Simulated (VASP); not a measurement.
All values below come from RPBE GGA, VASP's PBE PAW potentials (set 64) (plane waves; VASP).

The input files of a VASP run:

File POSCAR:
```
IrO2
1
    4.5759958317    -0.0000000000     0.0000000000
   -0.0000000000     4.5759958317     0.0000000000
    0.0000000000     0.0000000000     3.2023467215
Ir O
2 4
Direct
  0.0000000000   1.0000000000   0.0000000000
  0.5000000000   0.5000000000   0.5000000000
  0.3082094760   0.3082094760   0.0000000000
  0.8082094760   0.1917905240   0.5000000000
  0.1917905240   0.8082094760   0.5000000000
  0.6917905240   0.6917905240   0.0000000000
```

KPOINTS:
```
k-points along high-symmetry lines
10
Line-mode
Reciprocal
  0.000000   0.000000   0.000000 ! GAMMA
  0.000000   0.500000   0.000000 ! X

  0.000000   0.500000   0.000000 ! X
  0.500000   0.500000   0.000000 ! M

  0.500000   0.500000   0.000000 ! M
  0.000000   0.000000   0.000000 ! GAMMA

  0.000000   0.000000   0.000000 ! GAMMA
  0.000000   0.000000   0.500000 ! Z

  0.000000   0.000000   0.500000 ! Z
  0.000000   0.500000   0.500000 ! R

  0.000000   0.500000   0.500000 ! R
  0.500000   0.500000   0.500000 ! A

  0.500000   0.500000   0.500000 ! A
  0.000000   0.000000   0.500000 ! Z

  0.000000   0.500000   0.000000 ! X
  0.000000   0.500000   0.500000 ! R

  0.500000   0.500000   0.000000 ! M
  0.500000   0.500000   0.500000 ! A
```

### INCAR
```
! general
SYSTEM  = IrO2
PREC    = Accurate
ENCUT   = 520   ! plane-wave cut-off (eV)
LREAL   = F   ! projection in real space or not
LASPH   = T
ICHARG  = 11   ! fixed density

! electronic loop
EDIFF   = 1E-7   ! SCF stop (eV)
NELM    = 100   ! most electronic steps
ALGO    = Normal   ! blocked Davidson
LMAXMIX = 6   ! l cut-off of mixed one-centre charges

! smearing
ISMEAR  = 0   ! Gaussian
SIGMA   = 0.05   ! width (eV)

! functional
GGA     = RP   ! RPBE

! output
LWAVE   = F
LCHARG  = F
LORBIT  = 11   ! lm-projected
```

POTCAR, in this order: Ir O (PBE.64 set). Program: vasp_std. Read from the step before: CHGCAR.

The resulting files:

OSZICAR:
```
       N       E                     dE             d eps       ncg     rms          rms(c)
DAV:   1     0.454437461160E+03    0.45444E+03   -0.21652E+04  4500   0.166E+03
DAV:   2     0.767166848240E+01   -0.44677E+03   -0.43759E+03  4765   0.464E+02
DAV:   3    -0.376565962246E+02   -0.45328E+02   -0.43585E+02  6071   0.146E+02
DAV:   4    -0.393832577932E+02   -0.17267E+01   -0.17044E+01  5525   0.293E+01
DAV:   5    -0.394371541456E+02   -0.53896E-01   -0.53847E-01  6354   0.466E+00
DAV:   6    -0.394383199309E+02   -0.11658E-02   -0.11654E-02  5886   0.581E-01
DAV:   7    -0.394383423619E+02   -0.22431E-04   -0.22429E-04  6551   0.758E-02
DAV:   8    -0.394383428386E+02   -0.47670E-06   -0.47625E-06  5626   0.870E-03
DAV:   9    -0.394383428532E+02   -0.14536E-07   -0.14436E-07  4649   0.133E-03
   1 F= -.39438343E+02 E0= -.39436803E+02  d E =-.307991E-02
```

OUTCAR:
```
 val. band max:        5.7388280238   @ k =   0.3333   0.5000   0.0000

 cond. band min:       5.7544247916   @ k =   0.3889   0.3889   0.5000



 k-point     1 :       0.0000    0.0000    0.0000
  band No.  band energies     occupation
      1     -15.1675      2.00000
      2     -14.0621      2.00000
      3     -13.1397      2.00000
      4     -13.1397      2.00000
      5      -3.6676      2.00000
      6      -3.4108      2.00000
      7      -1.8755      2.00000
      8      -1.8755      2.00000
      9      -1.6819      2.00000
     10       0.8131      2.00000
     11       1.0462      2.00000
     12       1.0462      2.00000
     13       2.2964      2.00000
     14       2.9494      2.00000
     15       2.9494      2.00000
     16       3.1834      2.00000
     17       3.3517      2.00000
     18       3.3517      2.00000
     19       3.3858      2.00000
     20       3.5464      2.00000
     21       3.5494      2.00000
     22       6.2040      0.00000
     23       6.7745      0.00000
     24       9.5754      0.00000
     25       9.5824      0.00000

 k-point     2 :       0.0000    0.0556    0.0000
  band No.  band energies     occupation
      1     -15.1565      2.00000
      2     -14.0608      2.00000
      3     -13.1539      2.00000
      4     -13.1459      2.00000
      5      -3.6380      2.00000
      6      -3.3886      2.00000
      7      -1.8730      2.00000
      8      -1.8715      2.00000
      9      -1.6626      2.00000
     10       0.8007      2.00000
     11       0.9911      2.00000
     12       1.0061      2.00000
     13       2.2264      2.00000
     14       2.7994      2.00000
     15       2.8841      2.00000
     16       3.2345      2.00000
     17       3.3799      2.00000
     18       3.4196      2.00000
     19       3.4585      2.00000
     20       3.5679      2.00000
     21       3.6102      2.00000
     22       6.2590      0.00000
     23       6.7522      0.00000
     24       9.5586      0.00000
...
```

The density is held fixed in this step, so its total energy and stress have no physical meaning. Unless said otherwise, spin-orbit coupling is left out, though it shifts the bands of the heavy elements here.

The compound is IrO2 in the rutile structure. It was relaxed first, which changed the volume by +5 %.
